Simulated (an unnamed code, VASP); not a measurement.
**Cross-check of Ti35Co between VASP and the unnamed code**

Wanted: the spread between two codes on one cell, functional and k mesh. The structure shown is the end of the VASP relaxation below.

Main program and level: unnamed code; plane waves, with VASP 6.6.1 beside it; single point at PBEsol.

In doubt: too few empty bands were carried, so the values of those runs are not to be relied on.

### Step 1. The starting structure

The cell holds 36 atoms: 1 Co and 35 Ti. Its edges and angles: a = 8.664 Å, b = 8.664 Å, c = 9.159 Å, α = 90.0°, β = 90.0°, γ = 120.0°. It derives from Ti. Nearest the centre at fractional (0.000, 0.000, 0.000): Co1 at 0.00 Å, Ti35 at 2.76 Å, Ti36 at 2.76 Å, Ti23 at 2.76 Å, Ti24 at 2.76 Å, Ti19 at 2.76 Å, Ti20 at 2.76 Å, Ti3 at 2.85 Å.

### Step 2. VASP: relaxation, PBEsol

This run makes the geometry at which the two programs are then compared.

Lines of VASP's logs that name or quote its potential files are left out.

INCAR

```
SYSTEM = Ti35Co
PREC = Normal
ENCUT = 300
EDIFF = 1E-05
NELM = 120
ISMEAR = 1
SIGMA = 0.2
LREAL = Auto
ALGO = Fast
GGA = PS
NBANDS = 104
ISPIN = 2
MAGMOM = 0.6 0 0 0 0 0 0 0 0 0 0 0 0 0 0 0 0 0 0 0 0 0 0.6 0 0 0 0 0 0 0 0 0 0 0 0.6 0.6
LASPH = .TRUE.
LMAXMIX = 4
LORBIT = 11
LWAVE = .FALSE.
LCHARG = .TRUE.
KPAR = 4
NCORE = 2
IBRION = 2
NSW = 50
ISIF = 2
EDIFFG = -0.03
POTIM = 0.4
MAXMIX = 40
ISYM = 2
```

POSCAR

```
Ti35Co
1.0
    8.6637890979      0.0000000000      0.0000000000
   -4.3318945491      7.5030614520      0.0000000000
    0.0000000000      0.0000000000      9.1594245262
Co Ti
1 35
Direct
    0.0000000000      0.0000000000      0.0000000000
    0.0000000000      0.0000000000      0.5000000000
    0.0000000000      0.3333333300      0.0000000000
    0.0000000000      0.3333333300      0.5000000000
    0.0000000000      0.6666666700      0.0000000000
    0.0000000000      0.6666666700      0.5000000000
    0.3333333300      0.0000000000      0.0000000000
    0.3333333300      0.0000000000      0.5000000000
    0.3333333300      0.3333333300      0.0000000000
    0.3333333300      0.3333333300      0.5000000000
    0.3333333300      0.6666666700      0.0000000000
    0.3333333300      0.6666666700      0.5000000000
    0.6666666700      0.0000000000      0.0000000000
    0.6666666700      0.0000000000      0.5000000000
    0.6666666700      0.3333333300      0.0000000000
    0.6666666700      0.3333333300      0.5000000000
    0.6666666700      0.6666666700      0.0000000000
    0.6666666700      0.6666666700      0.5000000000
    0.1111111100      0.2222222200      0.2500000000
    0.1111111100      0.2222222200      0.7500000000
    0.1111111100      0.5555555600      0.2500000000
    0.1111111100      0.5555555600      0.7500000000
    0.1111111100      0.8888888900      0.2500000000
    0.1111111100      0.8888888900      0.7500000000
    0.4444444400      0.2222222200      0.2500000000
    0.4444444400      0.2222222200      0.7500000000
    0.4444444400      0.5555555600      0.2500000000
    0.4444444400      0.5555555600      0.7500000000
    0.4444444400      0.8888888900      0.2500000000
    0.4444444400      0.8888888900      0.7500000000
    0.7777777800      0.2222222200      0.2500000000
    0.7777777800      0.2222222200      0.7500000000
    0.7777777800      0.5555555600      0.2500000000
    0.7777777800      0.5555555600      0.7500000000
    0.7777777800      0.8888888900      0.2500000000
    0.7777777800      0.8888888900      0.7500000000
```

KPOINTS

```
Automatic mesh
0
Gamma
5 5 4
0 0 0
```

Potentials, in the order of the species: Co and Ti (PBE family, release 64).

On the command line:

```console
$ mpirun -np 8 vasp_std
```

Numbers of over 12 decimals in the logs are rounded to 6 here.

What it wrote:

```text
[banner, memory and clock lines left out]
running    8 mpi-ranks, on    1 nodes
[...]
|                                                                             |
|               ----> ADVICE to this user running VASP <----                  |
|                                                                             |
|     You enforced a specific xc type in the INCAR file but a different       |
|     [... a line on the potential file left out ...]
|     I HOPE YOU KNOW WHAT YOU ARE DOING!                                     |
|                                                                             |

 LDA part: xc-table for (Slater+PW92), standard interpolation
 POSCAR, INCAR and KPOINTS ok, starting setup
[...]
entering main loop
       N       E                     dE             d eps       ncg     rms          rms(c)
DAV:   1     0.448746938125E+03    0.44875E+03   -0.32919E+04 21216   0.808E+02
DAV:   2    -0.239394882267E+03   -0.68814E+03   -0.65931E+03 21216   0.224E+02
DAV:   3    -0.331497959170E+03   -0.92103E+02   -0.85294E+02 32424   0.725E+01
DAV:   4    -0.338113423902E+03   -0.66155E+01   -0.63616E+01 31896   0.215E+01
[...]
RMM:  31    -0.297101717682E+03    0.59962E-04   -0.19230E-03 25631   0.137E-01    0.191E-01
RMM:  32    -0.297101583940E+03    0.13374E-03   -0.26707E-04 25703   0.377E-02    0.144E-01
RMM:  33    -0.297101582606E+03    0.13334E-05   -0.64949E-05 21626   0.186E-02
   1 F= -.29710158E+03 E0= -.29712274E+03  d E =-.297102E+03  mag=     0.0228
[... from here on, the cycles between the ionic steps are left out ...]
   2 F= -.29719055E+03 E0= -.29721170E+03  d E =-.889681E-01  mag=    -0.0069
   3 F= -.29729772E+03 E0= -.29731609E+03  d E =-.196140E+00  mag=    -0.0082
   4 F= -.29729784E+03 E0= -.29731607E+03  d E =-.196259E+00  mag=    -0.0276
   5 F= -.29730804E+03 E0= -.29732595E+03  d E =-.101996E-01  mag=     0.0186
   6 F= -.29731345E+03 E0= -.29733077E+03  d E =-.156057E-01  mag=     0.1556
   7 F= -.29731522E+03 E0= -.29733224E+03  d E =-.176834E-02  mag=     0.2229
 trial-energy change:   -0.001768  1 .order   -0.001681   -0.002371   -0.000990
 step:   2.9065(harm=  3.4170)  dis= 0.00518  next Energy=  -297.315453 (dE=-0.201E-02)
 reached required accuracy - stopping structural energy minimisation
```

Parts of OUTCAR (step 2):

```text
  Total       -6.0400779     -6.0399246     -8.4832110      0.0003116     -0.0000949     -0.0000773
  in kB      -16.2531879    -16.2527754    -22.8273914      0.0008384     -0.0002552     -0.0002080
  external PRESSURE =     -18.4444515 kB  Pullay stress =       0.0000000 kB

 POSITION                                       TOTAL-FORCE (eV/Angst)
 -----------------------------------------------------------------------------------
      8.66377      0.00000      0.00000        -0.000085      0.000102      0.000097
      0.00002      0.00006      4.57970        -0.000216      0.000135     -0.000192
      7.19138      2.44259      0.00001        -0.014140      0.004742     -0.000362
     -1.42302      2.50369      4.57970         0.000593      0.011063      0.000310
      5.71099      5.00655      9.15942        -0.002306     -0.014986      0.000421
     -2.87520      5.01877      4.57972         0.010385     -0.004880     -0.000342
      2.85163      0.05384      9.15942         0.011520      0.010163      0.000286
     -1.45207      7.48359      4.57972         0.009845     -0.005881     -0.000271
      1.47241      2.44264      0.00001         0.013947      0.004732     -0.000274
      1.42301      2.50370      4.57970        -0.000309      0.010874      0.000237
      0.00003      5.00207      0.00000        -0.000109     -0.000080     -0.000275
      0.00001      5.00206      4.57971        -0.000032      0.000528      0.000261
      5.81216      0.05387      0.00001        -0.011222      0.009893     -0.000150
      1.45205      7.48361      4.57970        -0.009622     -0.006380      0.000129
[...]
-----------------------------------------------------------------------------------
    total drift:                               -0.000095     -0.000103      0.000058

  FREE ENERGIE OF THE ION-ELECTRON SYSTEM (eV)
  ---------------------------------------------------
  free  energy   TOTEN  =      -297.3152159792 eV

  energy  without entropy=     -297.3662995165  energy(sigma->0) =     -297.33224382

 reached required accuracy - stopping structural energy minimisation

 magnetization (x)
# of ion       s       p       d       tot
------------------------------------------
    1        0.001   0.000   0.139   0.140
    2       -0.000  -0.000  -0.004  -0.004
    3        0.000   0.000   0.005   0.006
    4        0.000   0.000   0.002   0.002
    5        0.000   0.000   0.005   0.006
    6        0.000   0.000   0.002   0.002
    7        0.000   0.000   0.005   0.006
    8        0.000   0.000   0.002   0.002
    9        0.000   0.000   0.005   0.006
   10        0.000   0.000   0.002   0.002
   11       -0.000  -0.001  -0.005  -0.005
   12       -0.000  -0.000  -0.003  -0.003
   13        0.000   0.000   0.005   0.006
[...]
--------------------------------------------------
tot          0.002   0.006   0.214   0.222

[... 1 further part left out ...]
```

The magnetic state follows from one typed start and may not be the lowest. The PAW data sets were made with PBE, which is usual practice but a small mismatch for other functionals. The data set Ti keeps the semicore shell frozen, which is cheaper and a little less accurate.

(Continued in part 2 of 2.)

[Lines on the potential files, build, host, timing and source positions are cut from VASP's logs without a mark.]

[Logs are printed without paths, hosts, clocks, repeated set-up lines and the standing remarks that a program may print on its own settings, such as how far it seeks lower states.]

[Hosts, paths, dates, database ids (printed as entryN), source tags and the programs' standing remarks are cut or masked in the printed files.]
